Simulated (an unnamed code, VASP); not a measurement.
**Cross-check of Al26N27 (V_Al) between VASP and the unnamed code**

One calculation is typed for both programs; each brings its own data sets. How far apart do they land? Of the first pair: The structure shown is the start of the unnamed-code relaxation below; VASP solves that cell, so the two are compared at the walk's first step.

Main program and level: unnamed code; plane waves, with VASP 6.6.1 beside it; r2SCAN.

### 1. The structure

The cell holds 53 atoms: 26 Al and 27 N. Its edges and angles: a = 9.547 Å, b = 9.547 Å, c = 9.547 Å, α = 60.0°, β = 60.0°, γ = 60.0°. It derives from AlN (AlN (F-43m)). Nearest the centre at fractional (0.333, 0.667, 0.667): N35 at 1.91 Å, N43 at 1.94 Å, N44 at 1.96 Å, N41 at 1.97 Å, Al3 at 3.14 Å, Al15 at 3.15 Å, Al25 at 3.15 Å, Al23 at 3.16 Å. The cell carries charge −2.

Coordinates:

```xyz
53
Lattice="0.0000 6.7508 6.7508 6.7508 0.0000 6.7508 6.7508 6.7508 0.0000" Properties=species:S:1:pos:R:3 pbc="T T T"
Al    6.7438    0.0382    6.7193
Al    2.2796    8.9676    6.7281
Al   11.2165    4.5296    6.7298
Al    2.2714    6.7389    8.9573
Al    4.5503    9.0062    9.0002
Al    6.7247   11.2213    8.9708
Al    4.5398    6.7365   11.2239
Al    6.7242    8.9592   11.2450
Al    8.9995   11.2015   11.2549
Al    6.7271    2.2408    8.9581
Al    2.2667    4.4723    2.2124
Al   11.2116    6.7782    9.0141
Al    2.2197    2.2840    4.4798
Al    4.5249    4.5390    4.5212
Al    6.7562    6.7210    4.5404
Al    4.4750    2.2756    6.7161
Al    6.7842    4.4724    6.7264
Al    6.7778    4.5424   11.2465
Al    2.2446    6.7281    4.5447
Al   11.2244    9.0371   11.2295
Al    2.2452    4.5226    6.7062
Al    4.5368    6.7307    6.7229
Al    6.7821    8.9938    6.7892
Al    4.5002    4.5499    9.0090
Al    6.7456    6.7404    8.9525
Al    8.9622    9.0316    8.9937
N     1.1025    1.0912    1.0961
N     3.3643    3.3267    1.1234
N     5.5840    5.6389    1.1493
N     3.3599    1.1723    3.3818
N     5.6006    3.3421    3.4030
N     7.8307    5.6095    3.3893
N     5.6402    1.1708    5.6399
N     7.9219    3.3935    5.6182
N    10.0891    5.6266    5.6592
N     1.1551    3.4125    3.3603
N     3.3258    5.6200    3.3771
N     5.6493    7.8443    3.3447
N     3.3916    3.3547    5.6682
N     5.5985    5.5879    5.6440
N     7.8879    7.9238    5.6174
N     5.6220    3.4250    7.8809
N     7.8710    5.5987    7.8342
N    10.1134    7.8679    7.9236
N     1.0920    5.6072    5.5931
N     3.3835    7.8277    5.6360
N     5.6410   10.1457    5.5822
N     3.3559    5.5849    7.8973
N     5.6684    7.8856    7.9001
N     7.8377   10.1216    7.9078
N     5.6055    5.6376   10.1704
N     7.8345    7.8714   10.0986
N    10.0943   10.1455   10.0929
```

### 2. The unnamed code: relaxation, r2SCAN

The unnamed code runs on its PAW soft_1 files.

The two programs are compared at the cell with which this relaxation starts, whose forces are those of its first step.

Contents of input.yaml:

```yaml
crystal:
  lattice:
    - [0.0, 2.25027185, 2.25027185]
    - [2.25027185, 0.0, 2.25027185]
    - [2.25027185, 2.25027185, 0.0]
  atoms:
    - { symbol: Al, position: [0.0, 0.0, 0.0] }
    - { symbol: "N", position: [0.25, 0.25, 0.25] }
  supercell: [3, 3, 3]
  defects: [{ vacancy: 34 }]
total_charge: -2
basis:
  ecutwfc: 500
  xc_grid: 2
hamiltonian:
  xc: r2scan
  pseudopotentials: { kind: paw, paw: { folder: soft_1 } }
kpoints:
  mp_grid: { grid: [1, 1, 1], shift: [0.25, 0.25, 0.25] }
magnetization:
  spin_polarized: true
  initial_magnetization: 1
  spin_locking: { lock_magnetization: hard }
scf:
  occupations: { method: fixed }
  max_iter: 100
output:
  forces: true
  charged_corrections: { epsilon: 4.64, static_epsilon: 8.51 }
relax:
  f_tol: 0.02
  max_steps: 80
  random_displacement: { amplitude: 0.05, seed: 2822 }
checkpoint:
  write: "../qm2_M1.relax.run"
  compress: false
  write_wavefunctions: true
  write_every: 100000
```

The run is started by

```sh
dft run input.yaml --threads 8 --pin off --max-ram 15073MiB --backend cpu --events-out ev --progress --plain --runs-dir out
```

Numbers of over 12 decimals in the logs are rounded to 6 here.

The program printed:

```text
Warning: This run holds its total moment fixed (magnetization.spin_locking.lock_magnetization: hard) and mixes its density by anderson or broyden (scf.mixing.algorithm, typed or taken by auto). Slabs with a fixed moment have converged under broyden above another state at the same moment, at the default mixing steps and at smaller ones, and under scf.lower_state_search: standard, light or off a state that such a mixer [...]
Engine: dft, x86_64-unknown-linux-gnu
Pseudopotentials: kind: paw
Pseudopotential: Al, paw, valence charge 3, recommended cutoff 500 eV (meta_gga), soft_1/Al.paw
Pseudopotential: N, paw, valence charge 5, recommended cutoff 500 eV (meta_gga), soft_1/N.paw
Functional definition: r2SCAN
  parameter k0 = 0.174
  parameter k1 = 0.065
  parameter a1 = 4.9479
  exchange = r2scan_x(k0 = k0, k1 = k1, a1 = a1)
  correlation = r2scan_c
Crystal: 53 atoms, lattice volume = 615.317 Å³
Basis set: ecut = 500 eV, 15593 PW (Γ), exchange–correlation on 144×144×144 points (8 copies of the dense FFT grid, shifted against one another)
Bands: 161, of which v1, the nominal top of the filled ones, is band 108 counted from 1 (107 counted from 0)
Symmetry: 1 space group operations
k-points: 1
Non-local potential: Al, projectors of the file, l = 0: 2, l = 1: 2, l = 2: 1
Non-local potential: N, projectors of the file, l = 0: 2, l = 1: 2, l = 2: 1
PAW form: soft (Blöchl's): semilocal exchange-correlation on the pseudo side does not see the compensation charge
PAW frozen core: Al, regenerated for the run's functional (the file was generated under x = pbe(κ = 0.804, μ = 0.219515), c = pbe(β = 0.066725))
PAW frozen core: N, regenerated for the run's functional (the file was generated under x = pbe(κ = 0.804, μ = 0.219515), c = pbe(β = 0.066725))
PAW one-centre angular grid: Al, 302 points (default); XC on 160 Gauss nodes
PAW one-centre angular grid: N, 302 points (default); XC on 160 Gauss nodes
Initial density: superposition of atomic densities (chi_scale 0.1, normalization cell, long waves kept (reshape's long-wave potential 0.15 eV rms))
Starting moments: Σ|m| = 1 μB on 53 of 53 sites
Initial wavefunctions: pseudopotential atomic-orbital guess
Functional: x = r2scan, c = r2scan; τ floored in thin density (d = 2e-4 eV/Å³)
SCF iter   1: F=—  HF=-24515.712784 eV  |F-HF|=—  |Δ(HF+E_count)|=         —  Δρ=5.60e-2 (↑5.58e-2 ↓5.60e-2)  dr2=1.00e2  dr2_τ=2.86e0  dr2_m=3.25e-1  M=1.000 μB ∫|m|=1.021 μB  β_m=1.20  ethr=3.10e-3  ⟨swp⟩=5.0  Hψ=1068  notcnv=0  defer=98
preconditioner: auto → Resta (q_TF=auto, 2.290 Å⁻¹)  ε∞=3.4  [insulator: Δε(μ)=0.067 eV  Ē_g=14.137 eV  n_scr=136 (ndim 8)  ℏωp=21.9 eV  f_vac=0.000  ε∞_Penn≈3.4]
spin=Collinear: Resta preconditioning applied to the charge; magnetization (m = ρ↑ − ρ↓) channel mixes plain (no charge-response kernel on spin).
SCF iter   2: F=—  HF=-24497.880901 eV  |F-HF|=—  |Δ(HF+E_count)|=    1.78e1  Δρ=2.98e-2 (↑2.97e-2 ↓2.98e-2)  dr2=2.76e1  dr2_τ=2.23e-1  dr2_m=1.07e-2  M=1.000 μB ∫|m|=1.168 μB  β_m=1.20  ethr=3.10e-3  ⟨swp⟩=3.0  Hψ=565  notcnv=0  defer=102  κ⁻¹=1.0e0(r=1)
SCF iter   3: F=—  HF=-24495.986297 eV  |F-HF|=—  |Δ(HF+E_count)|=    1.89e0  Δρ=1.67e-2 (↑1.66e-2 ↓1.67e-2)  dr2=4.30e0  dr2_τ=4.65e-2  dr2_m=1.74e-2  M=1.000 μB ∫|m|=1.231 μB  β_m=1.20  ethr=3.10e-3  ⟨swp⟩=2.5  Hψ=503  notcnv=0  defer=98  κ⁻¹=6.7e-2(r=2)
SCF iter   4: F=—  HF=-24496.601239 eV  |F-HF|=—  |Δ(HF+E_count)|=   6.15e-1  Δρ=1.89e-2 (↑1.08e-2 ↓1.89e-2)  dr2=4.23e0  dr2_τ=4.98e-2  dr2_m=3.17e-1  M=1.000 μB ∫|m|=1.348 μB  β_m=1.20  ethr=2.00e-3  ⟨swp⟩=2.0  Hψ=369  notcnv=0  defer=103  κ⁻¹=3.6e-2(r=3)
SCF iter   5: F=—  HF=-24496.675449 eV  |F-HF|=—  |Δ(HF+E_count)|=   7.42e-2  Δρ=1.67e-2 (↑1.02e-2 ↓1.67e-2)  dr2=3.57e0  dr2_τ=3.51e-2  dr2_m=2.05e-1  M=1.000 μB ∫|m|=1.321 μB  β_m=1.20  ethr=1.97e-3  ⟨swp⟩=1.0  Hψ=224  notcnv=0  defer=98  κ⁻¹=7.2e-4(r=4)
SCF iter   6: F=—  HF=-24496.618813 eV  |F-HF|=—  |Δ(HF+E_count)|=   5.66e-2  Δρ=1.46e-2 (↑5.19e-3 ↓1.46e-2)  dr2=2.15e0  dr2_τ=3.83e-2  dr2_m=2.80e-1  M=1.000 μB ∫|m|=1.313 μB  β_m=1.20  ethr=1.66e-3  ⟨swp⟩=2.0  Hψ=456  notcnv=0  defer=101  κ⁻¹=1.3e-4(r=5)
SCF iter   7: F=—  HF=-24496.634313 eV  |F-HF|=—  |Δ(HF+E_count)|=   1.55e-2  Δρ=6.30e-3 (↑2.22e-3 ↓6.30e-3)  dr2=5.75e-1  dr2_τ=5.21e-3  dr2_m=4.08e-2  M=1.000 μB ∫|m|=1.254 μB  β_m=1.20  ethr=9.98e-4  ⟨swp⟩=2.0  Hψ=452  notcnv=0  defer=102  κ⁻¹=1.2e-4(r=6)
[...]
atom  43  N     -0.00033819     0.00059299    -0.00096851
  atom  44  Al    -0.00239563     0.00041945     0.00096585
  atom  45  N      0.00072619    -0.00350497     0.00165645
  atom  46  Al     0.00217026    -0.00157025    -0.00574849
  atom  47  N      0.00106317     0.00023500     0.00185625
  atom  48  Al    -0.00369533     0.00164616    -0.00002638
  atom  49  N      0.00060056    -0.00229137    -0.00089979
  atom  50  Al     0.00026718     0.00774790    -0.00091285
  atom  51  N     -0.00096758    -0.00174969    -0.00095365
  atom  52  Al     0.00010088    -0.00238509    -0.00552520
  atom  53  N      0.00285115     0.00021557     0.00177349
  max |Σ_I F_I| component: 2.11e-2 eV/Å
--- Charged-cell corrections in eV (Makov–Payne, q = -2.000 e, ε = 8.510) ---
  F (periodic)     = -24499.855787  (uncorrected; the corrections below are reported, never added to it)
  E_corr1          = +1.149191  (monopole, q²α_M/2εL)
  F Makov-Payne    = -24498.706596  (F + E_corr1; no measured alignment; for a localised charge, not one spread in a band: unchecked)
  no potential alignment in this run, which stands beside a crystal: run the host's input off dft write-host-input, and read the two finished runs by dft place-levels (neither reads a slab, a wire or a sheet, whose cell leaves a vacuum)
--- Band table (eV) ---
  k-point 0 ↑: bands = [... 104 lower, 5.4571, 6.0934, 6.8592, 6.9002, 10.0682, 10.4221, 10.5095, 10.5182, ... 49 higher]
  k-point 0 ↓: bands = [... 104 lower, 5.6318, 6.9325, 7.1432, 7.4275, 10.0857, 10.4292, 10.5106, 10.5259, ... 49 higher]
--- Relaxed structure (7 steps of the walk, 6 accepted, 0 SCFs on fresh bases) ---
  F+E_penalty+E_count = -24499.85578681 eV   max|allowed force component| = 7.724e-3 eV/Å
  atoms:
    - { symbol: Al, position: [0.000770516, -0.00158797, -0.00100192] }
    - { symbol: N, position: [0.083652, 0.082731, 0.083316] }
    - { symbol: Al, position: [0.000826182, -0.00150497, 0.333778] }
    - { symbol: N, position: [0.083479, 0.083479, 0.416512] }
    - { symbol: Al, position: [-0.000460799, 0.00282623, 0.664950] }
    - { symbol: N, position: [0.083273, 0.083549, 0.749692] }
    - { symbol: Al, position: [0.000830206, 0.333194, -0.000920615] }
    - { symbol: N, position: [0.083485, 0.415926, 0.084064] }
    - { symbol: Al, position: [-0.000270507, 0.332661, 0.333266] }
    - { symbol: N, position: [0.083656, 0.416144, 0.416750] }
    - { symbol: Al, position: [-0.000354519, 0.332591, 0.666907] }
    - { symbol: N, position: [0.083367, 0.415927, 0.749790] }
    - { symbol: Al, position: [-0.000537149, 0.664400, 0.00344086] }
    - { symbol: N, position: [0.083252, 0.749105, 0.084147] }
    - { symbol: Al, position: [-0.000365984, 0.666317, 0.333200] }
    - { symbol: N, position: [0.083353, 0.749211, 0.416501] }
    - { symbol: Al, position: [-0.0017037, 0.664754, 0.665316] }
    - { symbol: N, position: [0.042404, 0.762990, 0.763569] }
    - { symbol: Al, position: [0.336521, -0.0019881, -0.00140033] }
    - { symbol: N, position: [0.416254, 0.083541, 0.084136] }
    - { symbol: Al, position: [0.337234, -0.00619612, 0.332664] }
    - { symbol: N, position: [0.417156, 0.083538, 0.416063] }
    - { symbol: Al, position: [0.337623, -0.0072856, 0.668879] }
    - { symbol: N, position: [0.416485, 0.083336, 0.749092] }
    - { symbol: Al, position: [0.337191, 0.332038, -0.00549322] }
    - { symbol: N, position: [0.417148, 0.415430, 0.084159] }
    - { symbol: Al, position: [0.334746, 0.332148, 0.332767] }
    - { symbol: N, position: [0.417125, 0.415781, 0.416401] }
    - { symbol: Al, position: [0.337117, 0.332000, 0.668717] }
    - { symbol: N, position: [0.427063, 0.383569, 0.761089] }
    - { symbol: Al, position: [0.337583, 0.668283, -0.00664622] }
    - { symbol: N, position: [0.416472, 0.748495, 0.083940] }
    - { symbol: Al, position: [0.337148, 0.668151, 0.332602] }
    - { symbol: N, position: [0.427021, 0.760444, 0.384267] }
    - { symbol: N, position: [0.427231, 0.760554, 0.761190] }
    - { symbol: Al, position: [0.664927, -0.000902199, -0.00029116] }
    - { symbol: N, position: [0.750572, 0.082575, 0.083181] }
    - { symbol: Al, position: [0.665525, -0.00172493, 0.333984] }
    - { symbol: N, position: [0.750590, 0.082708, 0.416415] }
    - { symbol: Al, position: [0.664961, -0.00134207, 0.668225] }
    - { symbol: N, position: [0.751758, 0.081629, 0.749688] }
    - { symbol: Al, position: [0.665521, 0.333365, -0.00111795] }
    - { symbol: N, position: [0.750578, 0.415813, 0.083312] }
    - { symbol: Al, position: [0.665527, 0.333571, 0.334193] }
    - { symbol: N, position: [0.750909, 0.415914, 0.416558] }
    - { symbol: Al, position: [0.660151, 0.335010, 0.668648] }
    - { symbol: N, position: [0.751072, 0.415566, 0.749918] }
    - { symbol: Al, position: [0.664958, 0.667622, -0.000747] }
    - { symbol: N, position: [0.751755, 0.749045, 0.082291] }
    - { symbol: Al, position: [0.660061, 0.668106, 0.335577] }
    - { symbol: N, position: [0.751066, 0.749320, 0.416194] }
    - { symbol: Al, position: [0.659158, 0.668640, 0.669225] }
    - { symbol: N, position: [0.751805, 0.748778, 0.749388] }
```

Wall time 55 s (8 threads of Intel Xeon 6975P-C (Granite Rapids), shared host); peak memory 2 GiB.

### 3. VASP: single point, r2SCAN, start cell, pair 1

The same cell, functional and mesh now go to VASP, with its own data sets.

Lines of VASP's logs that name or quote its potential files are left out.

Contents of INCAR:

```
SYSTEM = Al26N27
PREC = Accurate
ENCUT = 580
EDIFF = 1E-06
NELM = 200
ISMEAR = 0
SIGMA = 0.01
LREAL = Auto
ALGO = Normal
METAGGA = R2SCAN
LASPH = .TRUE.
NELECT = 215
NBANDS = 144
ISPIN = 2
MAGMOM = 0 0 -0 0 -0 -0 -0 -0 -0 0 -0 0 -0 -0 -0 0 -0 -0 -0 -0 -0 -0 0 -0 0 0 0 -0 0 -0 -0 -0 0 -0 0.51 -0 -0 0 -0 -0 0.07 0 0.07 0.01 -0 -0 0.05 -0 -0 0 0.05 0 0.03
LORBIT = 11
LWAVE = .FALSE.
LCHARG = .FALSE.
ISIF = 2
ISYM = 0
NUPDOWN = 1
GGA_COMPAT = .FALSE.
LMIXTAU = .TRUE.
NCORE = 2
```

Contents of POSCAR:

```
Al26N27
1.0
    0.0000000000      6.7508155590      6.7508155590
    6.7508155590      0.0000000000      6.7508155590
    6.7508155590      6.7508155590      0.0000000000
Al N
26 27
Direct
    0.0010130628      0.9943162423      0.0046394394
    0.9936612844      0.0029680118      0.3347135587
    0.0031770235      0.9937103155      0.6677992401
    0.9943169829      0.3325373031      0.0039241185
    0.9966277408      0.3365682976      0.3374646337
    0.9974701575      0.3313827019      0.6647467200
    0.9939993176      0.6686040317      0.0038809385
    0.9983973048      0.6673298153      0.3287332442
    0.9966857338      0.6705066907      0.6625966835
    0.3312053159      0.9957606604      0.0007255420
    0.3272203159      0.0005080868      0.3352636404
    0.3392674529      0.9959870034      0.6647857523
    0.3365525958      0.3270367085      0.0017748226
    0.3359144507      0.3338148525      0.3364534966
    0.3336783505      0.3388854250      0.6619118773
    0.3345371356      0.6603254764      0.0025530989
    0.3269707165      0.6694103787      0.3355280529
    0.6674064727      0.9985346956      0.0054568222
    0.6686773562      0.0045364149      0.3279619300
    0.6697060467      0.9937176479      0.6689562114
    0.6653647934      0.3280265889      0.0045619673
    0.6604209463      0.3354399154      0.3365954795
    0.6666521935      0.3390270375      0.6656034313
    0.6709292322      0.6635689364      0.0030515572
    0.6626803030      0.6634517653      0.3357719494
    0.6712640807      0.6609789530      0.6665895344
    0.0803479217      0.0820246080      0.0812963997
    0.0804256160      0.0859901289      0.4123586959
    0.0891935937      0.0810562065      0.7460979279
    0.0884405736      0.4125006787      0.0852051126
    0.0847671655      0.4193257059      0.4102985004
    0.0865148062      0.4155356454      0.7444276112
    0.0866923403      0.7487493853      0.0867392976
    0.0807129146      0.7515096444      0.4219703494
    0.0886319578      0.7496594976      0.7448400799
    0.4160809869      0.0816837603      0.0894155669
    0.4200500629      0.0801998655      0.4124453521
    0.4103013148      0.0851571925      0.7516794757
    0.4170873097      0.4225481314      0.0798437604
    0.4172349956      0.4188075463      0.4105015869
    0.4187124467      0.4133924969      0.7550411436
    0.4209836538      0.7464206296      0.0863657131
    0.4119351174      0.7485421511      0.4173960872
    0.4205449660      0.7531794426      0.7449219218
    0.7486731723      0.0798308731      0.0819291381
    0.7465877946      0.0882704460      0.4129313674
    0.7470872898      0.0798104311      0.7557920159
    0.7500094553      0.4198260899      0.0772849585
    0.7493419804      0.4209015156      0.4187571820
    0.7548519813      0.4165290068      0.7444661250
    0.7556491442      0.7508940151      0.0794544000
    0.7506920395      0.7452199599      0.4153067841
    0.7513203339      0.7437418422      0.7515315677
```

Contents of KPOINTS:

```
Points of the shifted mesh
1
Reciprocal
 0.2500000000  0.2500000000  0.2500000000 1
```

PAW data sets: Al and N (PBE family, release 64).

The run is started by

```sh
mpirun -np 8 vasp_std
```

The program printed:

```text
[banner, memory and clock lines left out]
running    8 mpi-ranks, on    1 nodes
[...]
|                                                                             |
|               ----> ADVICE to this user running VASP <----                  |
|                                                                             |
|     You enforced a specific xc type in the INCAR file but a different       |
|     [... a line on the potential file left out ...]
|     I HOPE YOU KNOW WHAT YOU ARE DOING!                                     |
|                                                                             |

 LDA part: xc-table for (None), standard interpolation
 POSCAR, INCAR and KPOINTS ok, starting setup
[...]
entering main loop
       N       E                     dE             d eps       ncg     rms          rms(c)
DAV:   1     0.873567081224E+03    0.87357E+03   -0.10804E+05   576   0.150E+03
DAV:   2    -0.480326624324E+03   -0.13539E+04   -0.12948E+04   712   0.290E+02
DAV:   3    -0.597930366967E+03   -0.11760E+03   -0.11644E+03   688   0.924E+01
DAV:   4    -0.600126393257E+03   -0.21960E+01   -0.21894E+01   664   0.135E+01
DAV:   5    -0.600177052674E+03   -0.50659E-01   -0.50627E-01   704   0.190E+00BRMIX: very serious problems
 the old and the new charge density differ
 old charge density:   213.00000 new  215.00000
    0.441E+01
DAV:   6    -0.499863989755E+03    0.10031E+03   -0.24550E+02   656   0.339E+01    0.194E+01
DAV:   7    -0.478752013438E+03    0.21112E+02   -0.12483E+01   640   0.988E+00    0.126E+01
DAV:   8    -0.481492585907E+03   -0.27406E+01   -0.10911E+01   720   0.116E+01    0.660E+00
DAV:   9    -0.480321822864E+03    0.11708E+01   -0.80434E+00   672   0.670E+00    0.830E+00
[...]
DAV:  51    -0.482087690854E+03   -0.20292E-05   -0.12480E-04   728   0.298E-02    0.454E-02
DAV:  52    -0.482087692004E+03   -0.11495E-05   -0.20854E-05   704   0.133E-02    0.326E-02
DAV:  53    -0.482087691816E+03    0.18745E-06   -0.61271E-06   576   0.769E-03
   1 F= -.48208769E+03 E0= -.48208705E+03  d E =-.129171E-02  mag=     1.0000
```

From OUTCAR (step 3):

```text
  FREE ENERGIE OF THE ION-ELECTRON SYSTEM (eV)
  ---------------------------------------------------
  free  energy   TOTEN  =      -482.0876918161 eV

  energy  without entropy=     -482.0864001092  energy(sigma->0) =     -482.08704596

 magnetization (x)
# of ion       s       p       d       tot
------------------------------------------
    1        0.000   0.000   0.000   0.000
    2       -0.000   0.000   0.000   0.000
    3       -0.002  -0.001   0.000  -0.003
    4        0.000   0.000   0.000   0.000
    5       -0.000  -0.000   0.000  -0.000
    6       -0.000  -0.000   0.000  -0.000
    7       -0.002  -0.001   0.000  -0.003
    8       -0.000  -0.000   0.000  -0.000
    9       -0.002  -0.002   0.000  -0.003
   10       -0.000  -0.000   0.000  -0.000
   11       -0.001  -0.001   0.000  -0.001
   12       -0.000   0.000   0.000  -0.000
   13       -0.001  -0.001   0.000  -0.002
[...]
--------------------------------------------------
tot          0.028   0.693   0.000   0.721
```

The run ends at a pressure of -10.27 GPa, with forces up to 3.4 eV/Å.

### 4. Differences

Known differences besides the potentials themselves: VASP starts from the moments at which the unnamed code ended; VASP keeps PBE cores, the unnamed code makes them for the functional; fixed occupations in the unnamed code, narrow Gaussian smearing in VASP; the cutoff is 500 eV in the unnamed code and 580 eV in VASP (PREC = Accurate, projectors in real space). Total energies have different zeros and are not compared.

Forces on 10 of the 53 atoms, those with the largest forces and the largest differences (eV/Å; atoms numbered as in POSCAR):

```tsv
atom	unnamed code x, y, z	VASP x, y, z
Al7	-2.263, 0.444, 1.675	-2.267, 0.436, 1.700
Al13	-0.252, -1.176, 1.055	-0.203, -1.174, 1.052
Al15	1.179, 1.138, 0.197	1.154, 1.124, 0.178
Al16	-0.982, -1.625, 2.102	-0.986, -1.642, 2.126
Al23	0.825, -0.837, -1.429	0.807, -0.813, -1.414
Al26	1.285, -1.860, -1.052	1.303, -1.863, -1.061
N35	1.868, -1.481, -2.340	1.871, -1.481, -2.355
N41	-1.876, 1.244, -1.417	-1.897, 1.243, -1.423
N43	-1.495, -1.490, 1.864	-1.514, -1.497, 1.876
N44	1.414, 2.311, 1.040	1.420, 2.320, 1.041
```

The forces differ by 10 meV/Å r.m.s., which is 1.1 % of the r.m.s. force of 0.911 eV/Å (both taken over all components). VASP's last cycles still show a density residual of 3e-03, so its state may not be settled. Moments aren't recorded for both runs of this pair, so they may hold unlike magnetic states. The cell carries a charge of -2 e against a uniform background, so its pressure also hangs on how the neutralising background is counted, and in a defect's cell a gap may be the spacing between its levels.

(Part 1 of 2 ends here.)

[Lines on the potential files, build, host, timing and source positions are cut from VASP's logs without a mark.]

[Logs are printed without paths, hosts, clocks, repeated set-up lines and the standing remarks that a program may print on its own settings, such as how far it seeks lower states.]

[Hosts, paths, dates, database ids (printed as entryN), source tags and the programs' standing remarks are cut or masked in the printed files.]

[VASP runs that did not converge can be left out without a line of their own.]
